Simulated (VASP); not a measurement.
# La2Si3 (a cell with a defect) in VASP: single point with r2SCAN

Aim: the single point of La2Si3 (a cell with a defect) with r2SCAN.

Everything below comes from runs of VASP 6.6.1. Logs are shortened: lines on timing, memory, paths and dates and some standing lists are left out, and cuts for length are marked.

## Step 1: The structure

The cell holds a defect, 5 atoms: a = 4.465 Å, b = 4.307 Å, c = 7.681 Å, α = 74.09°, β = 70.59°, γ = 93.61°.

The cell was built by a generator and needn't be a form met in nature.

## Step 2: Single point, r2SCAN

Input file POSCAR:

```
La2Si3
1.0
   -0.1385180000      4.4603080000     -0.1453530000
    4.3048270000     -0.1385180000     -0.0313560000
    2.1335110000      2.3943220000     -6.9796430000
Si La
3 2
Direct
    0.4113630000      0.4211770000      0.1645490000
    0.1607760000      0.6730530000      0.6591080000
    0.3216970000      0.8299990000      0.3391350000
    0.0060400000      0.0044110000      0.9968460000
    0.7562590000      0.2418600000      0.5050060000
```

Input file INCAR.step1:

```
SYSTEM = La2Si3
PREC = Accurate ; ENCUT = 520
ISMEAR = -1 ; SIGMA = 0.1
LREAL = .FALSE. ; LASPH = .TRUE.
NELM = 100 ; NBANDS = 25
GGA = PE ; ALGO = Normal
EDIFF = 1E-4 ; LWAVE = .TRUE.
LCHARG = .FALSE.
```

Input file INCAR.step2:

```
SYSTEM = La2Si3
PREC = Accurate ; ENCUT = 520
EDIFF = 1E-6 ; ISMEAR = -1
SIGMA = 0.1 ; LREAL = .FALSE.
LASPH = .TRUE. ; NELM = 100
ALGO = Normal ; ISIF = 2
LWAVE = .FALSE. ; LCHARG = .TRUE.
METAGGA = R2SCAN ; LMIXTAU = .TRUE.
LELF = .TRUE. ; LVHAR = .TRUE.
NBANDS = 25 ; ISTART = 1
```

Input file KPOINTS:

```
Automatic mesh
0
Gamma
  4 5 3
  0.5 0 0
```

Potentials or basis: VASP PAW PBE potentials, release 64 (Si, La).

The run is started by

```console
> cat potpaw_PBE.64/Si/POTCAR potpaw_PBE.64/La/POTCAR > POTCAR
> cp INCAR.step1 INCAR
> mpirun -np 1 vasp_std > vasp.out
> cp INCAR.step2 INCAR
> mpirun -np 1 vasp_std > vasp.out
```

OUTCAR:

```text
SYSTEM = La2Si3
   PREC = Accurate
   ENCUT = 520
   EDIFF = 1E-6
   ISMEAR = -1
   LREAL = .FALSE.
   LASPH = .TRUE.
   NELM = 100
   ISIF = 2
   METAGGA = R2SCAN
   ISTART = 1

 ion  position               nearest neighbor table
   1  0.411  0.421  0.165-   3 2.47   3 2.47   5 3.08   4 3.18   4 3.25   5 3.39   4 3.39   4 3.40

   2  0.161  0.673  0.659-   3 2.21   4 3.16   5 3.16   4 3.19   5 3.21   5 3.32   5 3.41
   3  0.322  0.830  0.339-   2 2.21   1 2.47   1 2.47   5 3.11   4 3.18   5 3.29   4 3.31   5 3.31

   4  0.006  0.004  0.997-   2 3.16   3 3.18   1 3.18   2 3.19   1 3.25   3 3.31   1 3.39   1 3.40

   5  0.756  0.242  0.505-   1 3.08   3 3.11   2 3.16   2 3.21   3 3.29   3 3.31   2 3.32   1 3.39
                             2 3.41

  LATTYP: Found a triclinic cell.
 ALAT       =     4.3071691324
 B/A-ratio  =     1.3943263736
 C/A-ratio  =     2.6943678956
 COS(alpha) =     0.0051931783
 COS(beta)  =     0.6010276802
 COS(gamma) =     0.6704312668

  Lattice vectors:

 A1 = (  -4.3048270000,   0.1385180000,   0.0313560000)
 A2 = (  -4.1663090000,  -4.3217900000,   0.1767090000)
 A3 = (  -6.7153740000,   6.6648120000,   6.7202930000)

Analysis of symmetry for initial positions (statically):
=====================================================================
 Subroutine PRICEL returns:
 Original cell was already a primitive cell.

 Routine SETGRP: Setting up the symmetry group for a
 triclinic supercell.

 Subroutine GETGRP returns: Found  1 space group operations
 (whereof  1 operations were pure point group operations)
 out of a pool of  2 trial point group operations.

The static configuration has the point symmetry C_1 .

Analysis of symmetry for dynamics (positions and initial velocities):
=====================================================================
 Subroutine PRICEL returns:
 Original cell was already a primitive cell.

 Routine SETGRP: Setting up the symmetry group for a
 triclinic supercell.

 Subroutine GETGRP returns: Found  1 space group operations
 (whereof  1 operations were pure point group operations)
 out of a pool of  2 trial point group operations.

The dynamic configuration has the point symmetry C_1 .

 Subroutine INISYM returns: Found  1 space group operations
[... 95 lines left out ...]
   ISTART =      1    job   : 0-new  1-cont  2-samecut
   ICHARG =      0    charge: 1-file 2-atom 10-const
   ISPIN  =      1    spin polarized calculation?
   LNONCOLLINEAR =      F non collinear calculations
   LSORBIT =      F    spin-orbit coupling
   LASPH  =      T    aspherical Exc in radial PAW
   ENCUT  =  520.0 eV  38.22 Ry    6.18 a.u.   8.30  8.01 14.28*2*pi/ulx,y,z
   NELM   =    100;   NELMIN=  2; NELMDL=  0     # of ELM steps
   EDIFF  = 0.1E-05   stopping-criterion for ELM
   LREAL  =      F    real-space projection
   EDIFFG = 0.1E-04   stopping-criterion for IOM
   NSW    =      0    number of steps for IOM
   IBRION =     -1    ionic relax: 0-MD 1-quasi-New 2-CG
   NFREE  =      0    steps in history (QN), initial steepest desc. (CG)
   ISIF   =      2    stress and relaxation
   ISYM   =      2    0-nonsym 1-usesym 2-fastsym
   POTIM  = 0.5000    time-step for ionic-motion
   TEBEG  =    0.0;   TEEND  =   0.0 temperature during run
   PSTRESS=    0.0 pullay stress
   NELECT =      34.0000    total number of electrons
   NUPDOWN=      -1.0000    fix difference up-down
   EMIN   =  10.00;   EMAX   =-10.00  energy-range for DOS
   EFERMI =   0.00;   METHOD = LEGACY
   ISMEAR =    -1;   SIGMA  =   0.10  broadening in eV -4-tet -1-fermi 0-gaus
   EFERMI_NEDOS =   21; number of points for ismear=-14 and -15
   IALGO  =     38    algorithm
   IMIX   =      4    mixing-type and parameters
     AMIX     =   0.40;   BMIX     =  1.00
     AMIX_MAG =   1.60;   BMIX_MAG =  1.00
  volume/ion in A,a.u.               =      26.41       178.20
  Fermi-wavevector in a.u.,A,eV,Ry     =   1.041539  1.968223 14.759647  1.084803
  Thomas-Fermi vector in A             =   2.176164
   LORBIT       =      0    0 simple, 1 ext, 2 COOP (PROOUT), +10 PAW based schemes
   METAGGA = R2SCAN    functional components
   LHFCALC =     F    Hartree Fock is set to
   AEXX    =    0.0000 exact exchange contribution
   IVDW    =     0    specifies the selected vdW correction
   LEPSILON=     F    determine dielectric tensor
   LRPA    =     F    only Hartree local field effects (RPA)
 non-spin polarized calculation
  energy-cutoff  :      520.00
  volume of cell :      132.03
 maximum number of plane-waves:      3574
 NGX is ok and might be reduce to    36
   NGX = 17   NGY = 15   NGZ = 29

 number of electron      33.9999999 magnetization

 Free energy of the ion-electron system (eV)
  ---------------------------------------------------
  ext. energy  EPLUGINS =         0.00000000
  ---------------------------------------------------
  free energy    TOTEN  =       -88.86546670 eV

  energy without entropy =      -88.77239056  energy(sigma->0) =      -88.81892863

 E-fermi :   7.1494     XC(G=0): -10.0951

 val. band max:        7.1411452015   @ k =   0.1250  -0.4000   0.3333
 cond. band min:       7.1894341907   @ k =  -0.1250  -0.4000   0.3333
 fundamental gap:      0.0482889892
 Fermi energy:         7.1494222245

 k-point     1 :       0.1250   -0.0000   -0.0000
  band No.  band energies     occupation
      1     -26.8835      2.00000
      2     -26.6636      2.00000
      3     -10.4333      2.00000
      4     -10.2313      2.00000
      5     -10.0152      2.00000
      6      -9.9922      2.00000
[... 661 lines left out ...]
     24       9.4181      0.00000
     25       9.4779      0.00000

 [... further k-points ...]
[... 5 lines left out ...]
  --------------------------------------------------------------------------------------
  -------------------------------------------------------------------------------------
  Total       -5.8684212     -2.5642036      3.6417291      1.8488509      2.0795706      0.2502740
  in kB      -71.2123071    -31.1161811     44.1917719     22.4354961     25.2352409      3.0370328
  external PRESSURE =     -19.3789054 kB  Pullay stress =       0.0000000 kB

 VOLUME and BASIS-vectors are now :
 -----------------------------------------------------------------------------
  energy-cutoff  :      520.00
  volume of cell :      132.03
      direct lattice vectors                 reciprocal lattice vectors
    -0.138518000  4.460308000 -0.145353000     0.007891180  0.227061793  0.080304246
     4.304827000 -0.138518000 -0.031356000     0.233151853  0.009671333  0.074586670
     2.133511000  2.394322000 -6.979643000    -0.001211769 -0.004772073 -0.145281242

 POSITION                                       TOTAL-FORCE (eV/Angst)
 -----------------------------------------------------------------------------------
      2.10718      2.17045     -1.22149         0.028907      0.210413      0.185093
      4.28132      2.20200     -4.64481        -0.128456     -0.072361     -1.401442
      4.25199      2.13190     -2.43983         0.086624      0.166606      1.148669
      2.14493      2.41310     -6.95865         0.071547      0.159718      0.056145
      2.01385      4.54879     -3.64227        -0.058621     -0.464375      0.011535
 -----------------------------------------------------------------------------------
    total drift:                               -0.003630      0.003250     -0.005655

  FREE ENERGIE OF THE ION-ELECTRON SYSTEM (eV)
  ---------------------------------------------------
  free  energy   TOTEN  =       -88.8654667021 eV

  energy  without entropy=      -88.7723905618  energy(sigma->0) =      -88.81892863
```

OUTCAR.step1:

```text
SYSTEM = La2Si3
   PREC = Accurate
   ENCUT = 520
   ISMEAR = -1
   LREAL = .FALSE.
   LASPH = .TRUE.
[... 914 lines left out ...]
      4.25199      2.13190     -2.43983         0.080531      0.158884      1.174383
      2.14493      2.41310     -6.95865         0.074571      0.151712      0.010054
      2.01385      4.54879     -3.64227        -0.060843     -0.461519      0.057942
 -----------------------------------------------------------------------------------
    total drift:                               -0.001258      0.003106      0.009080

  FREE ENERGIE OF THE ION-ELECTRON SYSTEM (eV)
  ---------------------------------------------------
  free  energy   TOTEN  =       -28.7809892699 eV

  energy  without entropy=      -28.6765433864  energy(sigma->0) =      -28.72876633
```

OSZICAR.step1:

```text
N       E                     dE             d eps       ncg     rms          rms(c)
DAV:   1     0.329124931871E+03    0.32912E+03   -0.11782E+04  1500   0.165E+03
DAV:   2     0.210256063855E+02   -0.30810E+03   -0.29983E+03  2172   0.294E+02
DAV:   3    -0.258954826216E+02   -0.46921E+02   -0.45587E+02  2542   0.148E+02
DAV:   4    -0.290078889530E+02   -0.31124E+01   -0.30177E+01  2836   0.373E+01
DAV:   5    -0.293165891614E+02   -0.30870E+00   -0.30651E+00  2472   0.109E+01    0.647E+00
DAV:   6    -0.287994946544E+02    0.51709E+00   -0.28788E+00  2792   0.852E+00    0.356E+00
DAV:   7    -0.287785855189E+02    0.20909E-01   -0.47647E-01  2328   0.509E+00    0.178E+00
DAV:   8    -0.287814379276E+02   -0.28524E-02   -0.87862E-02  2960   0.246E+00    0.429E-01
DAV:   9    -0.287808703193E+02    0.56761E-03   -0.77752E-03  2560   0.725E-01    0.178E-01
DAV:  10    -0.287809652631E+02   -0.94944E-04   -0.17565E-03  2616   0.299E-01    0.768E-02
DAV:  11    -0.287809892699E+02   -0.24007E-04   -0.23407E-04  1768   0.136E-01
   1 F= -.28780989E+02 E0= -.28728766E+02  d E =-.104446E+00
```

It took 5.4 min on 1 thread of Intel Xeon Platinum 8488C (Sapphire Rapids), shared host; peak memory 0.33 GiB.

What came out:

- Free energy: -88.8655 eV
- Pressure: -1.9 GPa
- Largest force: 1.409 eV/Å
- Band gap on the k mesh: none (metal or under the smearing width)

Forces in eV/Å, atoms in the order of the input:
```
Si   0.029  0.210  0.185
Si  -0.128 -0.072 -1.401
Si   0.087  0.167  1.149
La   0.072  0.160  0.056
La  -0.059 -0.464  0.012
```

Stress tensor (GPa, compression positive):
```
-7.12  2.24  0.30
 2.24 -3.11  2.52
 0.30  2.52  4.42
```

Caveat: the k mesh is coarse (spacing up to 0.38 Å⁻¹), so the values aren't converged; the PAW data sets were made with another functional, which shifts forces and pressure a little. The run has no spin-orbit coupling, so splittings on La are missing.
